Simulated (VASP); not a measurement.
A run of VASP 6.6.1 is set up as follows.

File INCAR:

```
SYSTEM = Be3Se2O
PREC = Normal
ENCUT = 520
EDIFF = 1E-4
ISMEAR = 0
SIGMA = 0.15
LREAL = .FALSE.
LASPH = .TRUE.
NELM = 60
ALGO = Fast
ISIF = 3
LWAVE = .FALSE.
LCHARG = .FALSE.
GGA = PE
IBRION = 2
NSW = 24
EDIFFG = -0.08
```

KPOINTS

```
Automatic mesh
0
G
  4 4 3
  0 0 0
```

File POSCAR:

```
Be3Se2O
1.0
    4.6029860700      0.0000000000      0.0000000000
   -2.3014930400      3.9863028700      0.0000000000
    0.0000000000      0.0000000000      5.6141110600
Be Se O
3 2 1
Direct
    0.5000000000      0.0000000000      0.0000000000
    0.5000000000      0.5000000000      0.0000000000
    0.0000000000      0.5000000000      0.0000000000
    0.6666666700      0.3333333300      0.7700452800
    0.3333333300      0.6666666700      0.2299547200
    0.0000000000      0.0000000000      0.5000000000
```

Potentials or basis: VASP PAW PBE potentials, release 64 (Be, Se, O).

The run is started by

```sh
$ cat potpaw_PBE.64/Be/POTCAR potpaw_PBE.64/Se/POTCAR potpaw_PBE.64/O/POTCAR > POTCAR
$ mpirun -np 1 vasp_std > vasp.out
```

Q: Estimate the band gap on the k mesh.

A: None (metal or under the smearing width).

Q: Estimate the relaxed volume.

A: 17.31 Å³/atom.

Q: What does it give for the space group after relaxing (to 0.05 Å)?

A: P-3m1 (No. 164).

Stress tensor (GPa, compression positive):
```
-0.32  0.00  0.00
 0.00 -0.32  0.00
 0.00  0.00  0.49
```

Caveat: the k mesh is coarse (spacing up to 0.39 Å⁻¹), so the values aren't converged.

The PBE cell relaxation behind this (6 atoms in its input) needed 2.2 min (wall time) on one MPI rank of Intel Xeon Platinum 8259CL (Skylake/Cascade Lake). The host was shared with other jobs.
